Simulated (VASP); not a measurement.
Calculation: PBE GGA, VASP's PBE PAW potentials (set 64) (plane waves; VASP).

The input files of a VASP run:

### POSCAR
```
Sc
1.0
  1.5350066751  -2.6587094224   0.0000000000
  1.5350066751   2.6587094224   0.0000000000
  0.0000000000   0.0000000000   4.7199489600
Sc
2
Cartesian
  1.5350066751   0.8862382466   1.1799872400
  1.5350066751  -0.8862382466   3.5399617200
```

### INCAR
```
SYSTEM = Sc
PREC = Accurate
ENCUT = 480
EDIFF = 1E-7
NELM = 100
ALGO = Normal
LREAL = .FALSE.
LASPH = .TRUE.
ISMEAR = 1
SIGMA = 0.1
GGA = PE
LMAXMIX = 4
LWAVE = .FALSE.
LCHARG = .FALSE.
ISIF = 3
IBRION = 2
NSW = 40
EDIFFG = -0.01
PSTRESS = 200
```

### KPOINTS
```
K-points
0
Gamma
 12 12 8
```

POTCAR, in this order: Sc_sv (PBE.64 set). Program: vasp_std.

Problem. Estimate the energy per atom (σ→0), band gap (on the k-mesh).

Solution. 
| Quantity | Value |
|---|---|
| energy per atom (σ→0) | -5.966 eV/atom |
| band gap (on the k-mesh) | none (metal, semimetal or under 0.01 eV) |

### OSZICAR
```
...
DAV:   8    -0.119321195658E+02    0.81657E-02   -0.13633E-02  4060   0.169E+00    0.150E-01
DAV:   9    -0.119318427246E+02    0.27684E-03   -0.15845E-03  4029   0.567E-01    0.199E-02
DAV:  10    -0.119318380675E+02    0.46571E-05   -0.41042E-05  4757   0.107E-01    0.523E-03
DAV:  11    -0.119318346726E+02    0.33949E-05   -0.18650E-06  3991   0.227E-02    0.110E-03
DAV:  12    -0.119318350466E+02   -0.37400E-06   -0.68380E-08  2069   0.538E-03    0.454E-04
DAV:  13    -0.119318348334E+02    0.21319E-06   -0.24281E-08  1852   0.323E-03    0.167E-04
DAV:  14    -0.119318348218E+02    0.11601E-07   -0.10219E-08  1761   0.258E-03
   1 F= -.71226900E+01 E0= -.71230632E+01  d E =-.712269E+01
```

The compound is Sc in the hcp structure. It was relaxed first under an external pressure of 20 GPa. With PSTRESS set, F and E0 in the last OSZICAR line include the PV term for the whole cell; the energy per atom in the table doesn't.
